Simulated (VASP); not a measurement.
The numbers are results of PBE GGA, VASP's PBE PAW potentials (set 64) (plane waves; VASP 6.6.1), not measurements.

VASP ran on this input.

**KPOINTS**
```
Automatic mesh
0
Gamma
3 3 1
0 0 0
```

POSCAR:
```
Si in layer 2 of a Ge(100) film
1.0
  8.1458700000   0.0000000000   0.0000000000
  0.0000000000   8.1458700000   0.0000000000
  0.0000000000   0.0000000000  31.3220000000
Ge Si H
43 1 16
direct
  0.0000821222   0.9999701486   0.2707530042
  0.2499464031   0.9999752701   0.3158148135
  0.2499568427   0.2502485552   0.3617468410
  0.9994952913   0.2502372011   0.4076401223
  0.9998567113   0.9999198872   0.4537667952
  0.2499796012   0.9999738997   0.4999405254
  0.2499894330   0.2499525080   0.5462678581
  0.0010570751   0.2487689423   0.5927074847
  0.0049437898   0.0001507237   0.6393752031
  0.2500014713   0.2463208375   0.7283504354
  0.9999946665   0.5000341735   0.2707423528
  0.2499565497   0.4999447429   0.3157012015
  0.2499666142   0.7496786735   0.3617180958
  0.9995512871   0.7497028309   0.4076228202
  0.9993201502   0.4999677876   0.4539922170
  0.2500518307   0.5000264814   0.4999404686
  0.2499448886   0.7500168303   0.5462748976
  0.0010606398   0.7511497961   0.5927251385
  0.0000699489   0.4999490099   0.6382395417
  0.2500589304   0.5006054096   0.6841704981
  0.2501709552   0.7549328217   0.7283227992
  0.4998286053   0.9999701351   0.2707572049
  0.7499692879   0.9999847442   0.3156355117
  0.7499563285   0.2498967220   0.3615357673
  0.5004281067   0.2503987824   0.4076657037
  0.5001250040   0.0001256583   0.4537831699
  0.7500565091   0.9999589287   0.5001373458
  0.7499091822   0.2483952330   0.5468518021
  0.4989337836   0.2488377892   0.5927287861
  0.4964275227   0.0000812849   0.6394122394
  0.7512451589   0.9999287769   0.6846052300
  0.7501545389   0.2506226309   0.7293150021
  0.4999339389   0.5000313239   0.2707412840
  0.7499841920   0.4999378337   0.3156458702
  0.7499560772   0.7499852732   0.3615304002
  0.5003884286   0.7496547127   0.4076482249
  0.5008617191   0.5000267538   0.4539991584
  0.7501738233   0.5000351375   0.5008813218
  0.7498734249   0.7516865251   0.5468552531
  0.4988631926   0.7511644302   0.5927660350
  0.5000006159   0.5000391948   0.6382746225
  0.7500589208   0.4997312390   0.6840974269
  0.7503779960   0.7491402393   0.7292061710
  0.2505521038   0.0005901643   0.6843667129
  0.0000357880   0.1506536450   0.2404810973
  0.0000417961   0.8493098755   0.2404806249
  0.4002466697   0.2473107036   0.7587974655
  0.0994306282   0.2467517642   0.7587191416
  0.9999978062   0.6506416828   0.2404772755
  0.9999983662   0.3493123198   0.2404747198
  0.4004466346   0.7532311295   0.7587525598
  0.0998376107   0.7537938835   0.7586769459
  0.4999465511   0.1506511564   0.2404820320
  0.4999403701   0.8493120195   0.2404814431
  0.9002781987   0.2508109334   0.7596406729
  0.5995875350   0.2503676259   0.7595460963
  0.4999856022   0.6506452439   0.2404765610
  0.4999859435   0.3493096508   0.2404738709
  0.9004592890   0.7490819245   0.7595902579
  0.5999505474   0.7495213979   0.7594728779
```

### INCAR
```
SYSTEM = Si in layer 2 of a Ge(100) film
PREC = Normal; ENCUT = 450; LREAL = Auto
LASPH = T; SYMPREC = 1E-4
EDIFF = 1E-5; NELM = 100; NELMIN = 4
ALGO = Normal; LMAXMIX = 4
ISMEAR = 0; SIGMA = 0.05
GGA = PE
IBRION = 2; NSW = 120; ISIF = 2
EDIFFG = -0.03
LWAVE = T; LCHARG = F
DIPOL = 0.5 0.5 0.5
LDIPOL = T; IDIPOL = 3
```

POTCAR, in this order: Ge Si H (PBE.64 set). Program: vasp_std.

### Question
What will the output report for the number of irreducible k-points (NKPTS), largest plane-wave count, number of space-group operations, FFT grid (NGX, NGY, NGZ)?

### Answer

```json
{
  "number of irreducible k-points (NKPTS)": "5",
  "largest_plane_wave_count": "45112",
  "number_of_space_group_operations": "1",
  "FFT grid (NGX, NGY, NGZ)": "42 × 42 × 168"
}
```

The cell is a thin slab with vacuum, built from Ge (diamond).
